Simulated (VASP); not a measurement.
All values below come from PBE GGA, VASP's PBE PAW potentials (set 64) (plane waves; VASP).

Input for VASP

### INCAR
```
ALGO  =  Normal
EDIFF  =  1E-7
ENCUT  =  600
GGA  =  PE
ISIF  =  2
ISMEAR  =  0
LASPH  =  .TRUE.
LCHARG  =  .FALSE.
LREAL  =  .FALSE.
LWAVE  =  .FALSE.
NELM  =  100
PREC  =  Accurate
SIGMA  =  0.05
SYSTEM  =  LiH
```

KPOINTS:
```
Automatic
0
G
10 10 10
0 0 0
```

POSCAR:
```
LiH
1
    0.0000000000     1.9991872381     1.9192197486
    1.9991872381     0.0000000000     1.9192197486
    1.9991872381     1.9991872381     0.0000000000
Li H
1 1
Direct
  0.0000000000   0.0000000000   0.0000000000
  0.5000000000   0.5000000000   0.5000000000
```

POTCAR, in this order: Li_sv H (PBE.64 set). Program: vasp_std.

Output

### OSZICAR
```
       N       E                     dE             d eps       ncg     rms          rms(c)
DAV:   1    -0.173475997946E+01   -0.17348E+01   -0.16054E+03  1242   0.682E+02
DAV:   2    -0.627780284337E+01   -0.45430E+01   -0.44768E+01  1680   0.675E+01
DAV:   3    -0.636495603242E+01   -0.87153E-01   -0.87153E-01  1476   0.893E+00
DAV:   4    -0.636611969602E+01   -0.11637E-02   -0.11637E-02  1692   0.900E-01
DAV:   5    -0.636612788982E+01   -0.81938E-05   -0.81938E-05  1494   0.523E-02    0.292E+00
DAV:   6    -0.618034520822E+01    0.18578E+00   -0.15261E-01  1446   0.182E+00    0.147E+00
DAV:   7    -0.611683664643E+01    0.63509E-01   -0.20658E-01  1608   0.235E+00    0.225E-01
DAV:   8    -0.611866388964E+01   -0.18272E-02   -0.53391E-03  1434   0.659E-01    0.449E-02
DAV:   9    -0.611860481739E+01    0.59072E-04   -0.23282E-04  1782   0.956E-02    0.889E-03
DAV:  10    -0.611859961205E+01    0.52053E-05   -0.63028E-06  1374   0.232E-02    0.251E-03
DAV:  11    -0.611859860898E+01    0.10031E-05   -0.40857E-07  1788   0.507E-03    0.613E-04
DAV:  12    -0.611859755805E+01    0.10509E-05   -0.14593E-08   750   0.147E-03    0.620E-04
DAV:  13    -0.611859793165E+01   -0.37361E-06   -0.16217E-08   642   0.823E-04    0.365E-05
DAV:  14    -0.611859797753E+01   -0.45878E-07   -0.11427E-09   618   0.307E-04
   1 F= -.61185980E+01 E0= -.61185980E+01  d E =-.544588E-15
```

OUTCAR:
```
------------------------ aborting loop because EDIFF is reached ----------------------------------------
  FORCE on cell =-STRESS in cart. coord.  units (eV):
  Direction    XX          YY          ZZ          XY          YZ          ZX
  --------------------------------------------------------------------------------------
  Total        0.0527725      0.0527725      0.3902932      0.0000000      0.0000000      0.0000000
  in kB        5.5113311      5.5113311     40.7605415      0.0000000      0.0000000      0.0000000
  external PRESSURE =      17.2610679 kB  Pullay stress =       0.0000000 kB
  volume of cell :       15.34
      direct lattice vectors                 reciprocal lattice vectors
     0.000000000  1.999187238  1.919219749    -0.250101637  0.250101637  0.260522538
     1.999187238  0.000000000  1.919219749     0.250101637 -0.250101637  0.260522538
     1.999187238  1.999187238  0.000000000     0.250101637  0.250101637 -0.260522538
  FREE ENERGIE OF THE ION-ELECTRON SYSTEM (eV)
  ---------------------------------------------------
  free  energy   TOTEN  =        -6.1185979775 eV

  energy  without entropy=       -6.1185979775  energy(sigma->0) =       -6.11859798
```
(Selected blocks of OUTCAR.)

The compound is LiH in the rock salt structure. This cell was strained or had an atom moved on purpose.
